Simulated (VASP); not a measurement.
Method: PBEsol GGA, VASP's PBE PAW potentials (set 64) (plane waves; VASP).

A VASP calculation is set up with these files.

KPOINTS:
```
Automatic mesh
0
Gamma
8 8 8
0 0 0
```

**INCAR**
```
SYSTEM=Be2C
PREC=Accurate; ENCUT=600; LREAL=.FALSE.
LASPH=.TRUE.
EDIFF=1E-7; NELM=100; ALGO=Normal
ISMEAR=0; SIGMA=0.05
GGA=PS
IBRION=2; NSW=30; ISIF=2
EDIFFG=-0.01
LWAVE=.FALSE.; LCHARG=.FALSE.
```

File POSCAR:
```
Be2C
1
    0.0000000000     2.0721862717     2.0721862717
    2.0721862717     0.0000000000     2.0721862717
    2.0721862717     2.0721862717     0.0000000000
Be C
2 1
Direct
  0.2500000000   0.2500000000   0.2500000000
  0.7500000000   0.7500000000   0.7500000000
  0.0000000000   1.0000000000   1.0000000000
```

POTCAR, in this order: Be C (PBE.64 set). Program: vasp_std.

What VASP printed:

OSZICAR:
```
       N       E                     dE             d eps       ncg     rms          rms(c)
DAV:   1     0.977670576386E+01    0.97767E+01   -0.47090E+03   464   0.106E+03
DAV:   2    -0.190023989395E+02   -0.28779E+02   -0.25823E+02   752   0.153E+02
DAV:   3    -0.194070475601E+02   -0.40465E+00   -0.40465E+00   552   0.189E+01
DAV:   4    -0.194088612889E+02   -0.18137E-02   -0.18137E-02   760   0.127E+00
DAV:   5    -0.194088620253E+02   -0.73643E-06   -0.73637E-06   560   0.196E-02    0.571E+00
DAV:   6    -0.183041174443E+02    0.11047E+01   -0.38908E+00   480   0.115E+01    0.244E+00
DAV:   7    -0.182245024551E+02    0.79615E-01   -0.23590E-01   656   0.369E+00    0.135E+00
DAV:   8    -0.182107323357E+02    0.13770E-01   -0.11453E-02   480   0.138E+00    0.137E-01
DAV:   9    -0.182107489306E+02   -0.16595E-04   -0.79358E-05   704   0.955E-02    0.102E-01
DAV:  10    -0.182107656895E+02   -0.16759E-04   -0.65258E-05   536   0.597E-02    0.961E-03
DAV:  11    -0.182107626899E+02    0.29996E-05   -0.13904E-05   536   0.226E-02    0.220E-03
DAV:  12    -0.182107626241E+02    0.65745E-07   -0.59698E-07   664   0.672E-03
   1 F= -.18210763E+02 E0= -.18210763E+02  d E =-.182108E+02
```

File OUTCAR:
```
------------------------ aborting loop because EDIFF is reached ----------------------------------------
  FORCE on cell =-STRESS in cart. coord.  units (eV):
  Direction    XX          YY          ZZ          XY          YZ          ZX
  --------------------------------------------------------------------------------------
  Total        3.4002063      3.4002063      3.4002063     -0.0000000     -0.0000000      0.0000000
  in kB      306.1254783    306.1254783    306.1254783     -0.0000000     -0.0000000      0.0000000
  external PRESSURE =     306.1254783 kB  Pullay stress =       0.0000000 kB
  volume of cell :       17.80
      direct lattice vectors                 reciprocal lattice vectors
     0.000000000  2.072186272  2.072186272    -0.241291049  0.241291049  0.241291049
     2.072186272  0.000000000  2.072186272     0.241291049 -0.241291049  0.241291049
     2.072186272  2.072186272  0.000000000     0.241291049  0.241291049 -0.241291049
  FREE ENERGIE OF THE ION-ELECTRON SYSTEM (eV)
  ---------------------------------------------------
  free  energy   TOTEN  =       -18.2107626241 eV

  energy  without entropy=      -18.2107626241  energy(sigma->0) =      -18.21076262

 reached required accuracy - stopping structural energy minimisation
```
(Selected blocks of OUTCAR.)

The compound is Be2C in the antifluorite structure. This cell was strained or had an atom moved on purpose.
